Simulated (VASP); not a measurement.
# AlBO3 (Pm-3m) in VASP: further runs, part 2 of 2

VASP 6.6.1.

## 3. Vibrations by perturbation theory, PBEsol

This run uses another cell than the first one, of 6.89 Å³/atom.

File INCAR:

```
SYSTEM = AlBO3
ALGO = Normal
EDIFF = 1E-8
ENCUT = 520
GGA = PS
IBRION = 8
ISIF = 2
ISMEAR = -1
LASPH = .TRUE.
LCHARG = .FALSE.
LREAL = .FALSE.
LWAVE = .FALSE.
NBANDS = 20
NELM = 80
NSW = 1
PREC = Accurate
SIGMA = 0.15
```

File KPOINTS:

```
k-points
0
G
  12 12 12
  0 0 0
```

File POSCAR:

```
AlBO3
1.0
    3.2539000000      0.0000000000      0.0000000000
    0.0000000000      3.2539000000      0.0000000000
    0.0000000000      0.0000000000      3.2539000000
Al B O
1 1 3
Direct
    0.0000000000      0.0000000000      0.0000000000
    0.5000000000      0.5000000000      0.5000000000
    0.5000000000      0.5000000000      0.0000000000
    0.5000000000      0.0000000000      0.5000000000
    0.0000000000      0.5000000000      0.5000000000
```

Potentials or basis: VASP PAW PBE potentials, release 64 (Al, B, O).

Launch:

```
cat potpaw_PBE.64/Al/POTCAR potpaw_PBE.64/B/POTCAR potpaw_PBE.64/O/POTCAR > POTCAR
mpirun -np 1 vasp_std > vasp.out
```

OUTCAR:

```text
SYSTEM = AlBO3
   EDIFF = 1E-8
   ENCUT = 520
   GGA = PS
   IBRION = 8
   ISIF = 2
   ISMEAR = -1
   LASPH = .TRUE.
   LREAL = .FALSE.
   NELM = 80
   NSW = 1
   PREC = Accurate

 ion  position               nearest neighbor table
   1  0.000  0.000  0.000-   3 2.30   4 2.30   5 2.30   4 2.30   5 2.30   3 2.30   5 2.30   5 2.30
                             3 2.30   4 2.30   4 2.30   3 2.30
   2  0.500  0.500  0.500-   3 1.63   4 1.63   5 1.63   3 1.63   4 1.63   5 1.63
   3  0.500  0.500  0.000-   2 1.63   2 1.63   1 2.30   1 2.30   1 2.30   1 2.30
   4  0.500  0.000  0.500-   2 1.63   2 1.63   1 2.30   1 2.30   1 2.30   1 2.30
   5  0.000  0.500  0.500-   2 1.63   2 1.63   1 2.30   1 2.30   1 2.30   1 2.30

  LATTYP: Found a simple cubic cell.
 ALAT       =     3.2539000000

  Lattice vectors:

 A1 = (   3.2539000000,   0.0000000000,   0.0000000000)
 A2 = (   0.0000000000,   3.2539000000,   0.0000000000)
 A3 = (   0.0000000000,   0.0000000000,   3.2539000000)

Analysis of symmetry for initial positions (statically):
=====================================================================
 Subroutine PRICEL returns:
 Original cell was already a primitive cell.

 Routine SETGRP: Setting up the symmetry group for a
 simple cubic supercell.

 Subroutine GETGRP returns: Found 48 space group operations
 (whereof 48 operations were pure point group operations)
 out of a pool of 48 trial point group operations.

The static configuration has the point symmetry O_h .

Analysis of symmetry for dynamics (positions and initial velocities):
=====================================================================
 Subroutine PRICEL returns:
 Original cell was already a primitive cell.

 Routine SETGRP: Setting up the symmetry group for a
 simple cubic supercell.

 Subroutine GETGRP returns: Found 48 space group operations
 (whereof 48 operations were pure point group operations)
 out of a pool of 48 trial point group operations.

The dynamic configuration has the point symmetry O_h .

 Subroutine INISYM returns: Found 48 space group operations
 (whereof 48 operations are pure point group operations),
 and found     1 'primitive' translations

----------------------------------------------------------------------------------------

                                     Primitive cell

[... 731 lines left out ...]
      0.00000      1.62695      1.62695         0.000000      0.000000      0.000000
 -----------------------------------------------------------------------------------
    total drift:                                0.000000     -0.000000     -0.000000

  FREE ENERGIE OF THE ION-ELECTRON SYSTEM (eV)
  ---------------------------------------------------
  free  energy   TOTEN  =       -33.1249949173 eV

  energy  without entropy=      -33.0861071642  energy(sigma->0) =      -33.10555104

[... ionic steps 2 to 9 ...]

--------------------------------------- Ionic step       10  -------------------------------------------

------------------------ aborting loop because EDIFF is reached ----------------------------------------

[... ionic steps 11 to 11 ...]

--------------------------------------- Ionic step       12  -------------------------------------------

 Free energy of the ion-electron system (eV)
  ---------------------------------------------------
  ---------------------------------------------------
  free energy    TOTEN  =        -0.36898173 eV

  energy without entropy =       -0.36898174

------------------------ aborting loop because EDIFF is reached ----------------------------------------

 INTERNAL STRAIN TENSOR  FOR ION    3  DIRECTION 3   (eV/Angst):
 -----------------------------------------------------------------------------
    -0.00299  0.00000 -0.00000
     0.00000 -0.00299  0.00000
     0.00000 -0.00000 -0.00955

 INTERNAL STRAIN TENSOR FOR ION    5 for displacements in x,y,z  (eV/Angst):
          X           Y           Z          XY          YZ          ZX
  --------------------------------------------------------------------------------
  x     0.00000     0.00000     0.00000     0.00000     0.00000     0.00000
  y     0.00000     0.00000     0.00000     0.00000     0.00000     0.00000
  z     0.00000     0.00000     0.00000     0.00000     0.00000     0.00000

 SECOND DERIVATIVES (NOT SYMMETRIZED)
 ------------------------------------
               1X          1Y          1Z          2X          2Y          2Z          3X          3Y          3Z          4X          4Y          4Z          5X          5Y          5Z
  1X     4.853858    0.000000    0.000000    3.503243    0.000000    0.000000   -4.462649    0.000000   -0.000000   -4.462649    0.000000   -0.000000    0.568196   -0.000000   -0.000000
  1Y     0.000000    4.853858    0.000000    0.000000    3.503243   -0.000000    0.000000   -4.462649   -0.000000   -0.000000    0.568196   -0.000000    0.000000   -4.462649   -0.000000
  1Z     0.000000    0.000000    4.853858   -0.000000   -0.000000    3.503243   -0.000000    0.000000    0.568196   -0.000000   -0.000000   -4.462649   -0.000000   -0.000000   -4.462649
  2X     3.502146    0.000000    0.000000    3.389608   -0.000000   -0.000000   -0.078062   -0.000000    0.000000   -0.078062   -0.000000    0.000000   -6.735629    0.000000   -0.000000
  2Y     0.000000    3.502146    0.000000   -0.000000    3.389608   -0.000000   -0.000000   -0.078062    0.000000    0.000000   -6.735629   -0.000000    0.000000   -0.078062    0.000000
  2Z     0.000000    0.000000    3.502146   -0.000000   -0.000000    3.389608   -0.000000   -0.000000   -6.735629    0.000000    0.000000   -0.078062    0.000000    0.000000   -0.078062
  3X    -4.461575    0.000000    0.000000   -0.078431    0.000000    0.000000    3.112217    0.000000    0.000000   -9.773393    0.000000    0.000000   11.201182    0.000000    0.000000
  3Y     0.000000   -4.461575    0.000000    0.000000   -0.078431    0.000000    0.000000    3.112217    0.000000    0.000000   11.201182    0.000000    0.000000   -9.773393    0.000000
  3Z     0.000000    0.000000    0.565816   -0.000000   -0.000000   -6.735769    0.000000    0.000000  -16.221569    0.000000    0.000000   11.195761    0.000000    0.000000   11.195761
  4X    -4.461575    0.000000    0.000000   -0.078431    0.000000    0.000000   -9.773393    0.000000    0.000000    3.112217    0.000000    0.000000   11.201182    0.000000    0.000000
  4Y     0.000000    0.565816    0.000000    0.000000   -6.735769    0.000000    0.000000   11.195761    0.000000   -0.000000  -16.221569   -0.000000    0.000000   11.195761    0.000000
  4Z     0.000000    0.000000   -4.461575    0.000000    0.000000   -0.078431    0.000000    0.000000   11.201182    0.000000    0.000000    3.112217    0.000000    0.000000   -9.773393
  5X     0.565816    0.000000    0.000000   -6.735769    0.000000    0.000000   11.195761    0.000000    0.000000   11.195761    0.000000    0.000000  -16.221569   -0.000000   -0.000000
  5Y     0.000000   -4.461575    0.000000    0.000000   -0.078431    0.000000    0.000000   -9.773393    0.000000    0.000000   11.201182    0.000000    0.000000    3.112217    0.000000
  5Z     0.000000    0.000000   -4.461575    0.000000    0.000000   -0.078431    0.000000    0.000000   11.201182    0.000000    0.000000   -9.773393    0.000000    0.000000    3.112217

 Eigenvectors and eigenvalues of the dynamical matrix
 ----------------------------------------------------

   1 f  =   21.289876 THz   133.768238 2PiTHz  710.153830 cm-1    88.047814 meV
             X         Y         Z           dx          dy          dz
      0.000000  0.000000  0.000000     0.000000    0.000000   -0.115087
      1.626950  1.626950  1.626950    -0.000000   -0.000000    0.195602
      1.626950  1.626950  0.000000     0.000000    0.000000    0.791306
      1.626950  0.000000  1.626950     0.000000   -0.000000   -0.401453
      0.000000  1.626950  1.626950    -0.000000    0.000000   -0.401453
[... 105 lines left out ...]
  15 f/i=   14.029533 THz    88.150157 2PiTHz  467.974855 cm-1    58.021461 meV
             X         Y         Z           dx          dy          dz
      0.000000  0.000000  0.000000    -0.000000    0.000000    0.000000
      1.626950  1.626950  1.626950    -0.000000    0.000000    0.000000
      1.626950  1.626950  0.000000    -0.654904    0.266638   -0.000000
      1.626950  0.000000  1.626950     0.654904   -0.000000    0.002381
      0.000000  1.626950  1.626950     0.000000   -0.266638   -0.002381

--------------------------------------------------------------------------------------------------------

 ELASTIC MODULI CONTR FROM IONIC RELAXATION (kBar)
 Direction    XX          YY          ZZ          XY          YZ          ZX
 --------------------------------------------------------------------------------
 XX           0.0000      0.0000      0.0000      0.0000      0.0000      0.0000
 YY           0.0000      0.0000      0.0000      0.0000      0.0000      0.0000
 ZZ           0.0000      0.0000      0.0000      0.0000      0.0000      0.0000
 XY           0.0000      0.0000      0.0000      0.0000      0.0000      0.0000
 YZ           0.0000      0.0000      0.0000      0.0000      0.0000      0.0000
 ZX           0.0000      0.0000      0.0000      0.0000      0.0000      0.0000
 --------------------------------------------------------------------------------
```

Run time: 5.4 min. Hardware: 1 thread of AMD EPYC 9R45 (Zen 5), shared host; peak memory 0.51 GiB.

Results:

```yaml
Highest_phonon_frequency_at_Γ_LO-TO_splitting_left_out: 710 cm⁻¹
Most_unstable_mode: 468i cm⁻¹
```

Phonon frequencies in cm⁻¹ (negative: imaginary):
```csv
q point,frequencies
"(0.000, 0.000, 0.000)",-468 -468 -468 -465 -465 -465 -183 -183 -183 0 0 0 710 710 710
```

Caveat: the cell stands under pressure or tension, which shifts response properties; some modes are imaginary; the PAW data sets were made with another functional, which shifts forces and pressure a little.
